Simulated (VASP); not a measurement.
Consider the following.

```
CELL_PARAMETERS angstrom
      0.00000     1.87599     1.87599
      1.87599     0.00000     1.87599
      1.87599     1.87599     0.00000
ATOMIC_POSITIONS crystal
  Rh 0.00000 0.00000 0.00000
```

Level of theory: LDA (Ceperley-Alder, Perdew-Zunger), VASP's LDA PAW potentials (set 64) (plane waves; VASP 6.6.1). Numerical set-up: 480 eV cut-off, 20×20×20 Γ-centred mesh, first-order Methfessel-Paxton smearing of 0.10 eV, potentials Rh_pv.

Each row applies one change to this cell, which was relaxed at other settings and keeps the small stress of the first row; at a fixed cut-off the stress holds a Pulay part, so it need not integrate to ΔE exactly. Stress is in GPa, positive when the cell is compressed.

| change | ΔE (meV/atom) | σxx | σyy | σzz | largest shear component, with its sign (GPa) | largest force (eV/Å) |
|---|---|---|---|---|---|---|
| none | 0.0 | 1.33 | 1.33 | 1.33 | 0.00 | 0.000 |
| isotropic strain of +0.5 % | 1.1 | -3.33 | -3.33 | -3.33 | 0.00 | 0.000 |
| isotropic strain of -0.5 % | 4.8 | 6.38 | 6.38 | 6.38 | 0.00 | 0.000 |
| isotropic strain of +1.0 % | 7.9 | -7.62 | -7.62 | -7.62 | 0.00 | 0.000 |
| isotropic strain of -1.0 % | [?] | [?] | [?] | [?] | [?] | [?] |
| isotropic strain of +1.5 % | 20.0 | -11.56 | -11.56 | -11.56 | 0.00 | 0.000 |
| isotropic strain of -1.5 % | 34.0 | 17.76 | 17.76 | 17.76 | 0.00 | 0.000 |
| isotropic strain of +2.0 % | [?] | [?] | [?] | [?] | [?] | [?] |
| isotropic strain of -2.0 % | 59.1 | 24.16 | 24.16 | 24.16 | 0.00 | 0.000 |
| isotropic strain of +2.5 % | 58.7 | -18.50 | -18.50 | -18.50 | 0.00 | 0.000 |
| isotropic strain of -2.5 % | 91.7 | 31.06 | 31.06 | 31.06 | 0.00 | 0.000 |
| isotropic strain of +3.0 % | 84.7 | -21.54 | -21.54 | -21.54 | 0.00 | 0.000 |
| isotropic strain of -3.0 % | 132.5 | 38.51 | 38.51 | 38.51 | 0.00 | 0.000 |

Q: Some entries are withheld; supply them.

A: 
- isotropic strain of +2.0 %, ΔE (meV/atom): 37.0
- isotropic strain of +2.0 %, σxx: -15.18
- isotropic strain of +2.0 %, σyy: -15.18
- isotropic strain of +2.0 %, σzz: -15.18
- isotropic strain of +2.0 %, largest shear component, with its sign (GPa): 0.00
- isotropic strain of +2.0 %, largest force (eV/Å): 0.000
- isotropic strain of -1.0 %, ΔE (meV/atom): 16.0
- isotropic strain of -1.0 %, σxx: 11.85
- isotropic strain of -1.0 %, σyy: 11.85
- isotropic strain of -1.0 %, σzz: 11.85
- isotropic strain of -1.0 %, largest shear component, with its sign (GPa): 0.00
- isotropic strain of -1.0 %, largest force (eV/Å): 0.000

Failed runs are left out, and for metals the shear rows, which the mesh's noise covers.

The compound is Rh in the fcc structure.
